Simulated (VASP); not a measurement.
## H₂Se in a hypothetical antifluorite structure (space group Fm-3m): computed properties

All values below come from r2SCAN meta-GGA, VASP's PBE PAW potentials (set 64) (plane waves; VASP).

| Item | Value |
|---|---|
| space group | Fm-3m (225) |
| cell | a = 4.862 Å, b = 4.862 Å, c = 4.862 Å, α = 90.00°, β = 90.00°, γ = 90.00° |
| volume per atom | 9.58 Å³/atom |
| band gap (over mesh and band path) | none (metal, semimetal or under 0.01 eV) |
| band gap with spin-orbit coupling | none (metallic) |
| density | 4.68 g/cm³ |

Space group Fm-3m (No. 225); a = b = c = 4.8622 Å, α = β = γ = 90.00°

```csv
atom,site,symmetry,x,y,z
Se,4a,m-3m,0.0000,0.0000,0.0000
H,8c,-43m,0.2500,0.2500,0.2500
```
(The calculation used a cell of 3 atoms; values per cell refer to that cell.)

The structure comes from a measured H2Se entry (Fm-3m) of the Crystallography Open Database, whose conditions weren't checked. It was relaxed first, which changed the volume by -47 %. Symmetry was kept, so distortions that lower it aren't found. With H held on the 8c sites, each at the centre of a tetrahedron of four Se atoms, the cell has no H₂Se molecules. Real solid H₂Se is a molecular insulator, so the metallic state, the volume and the density here belong to the hypothetical structure only.
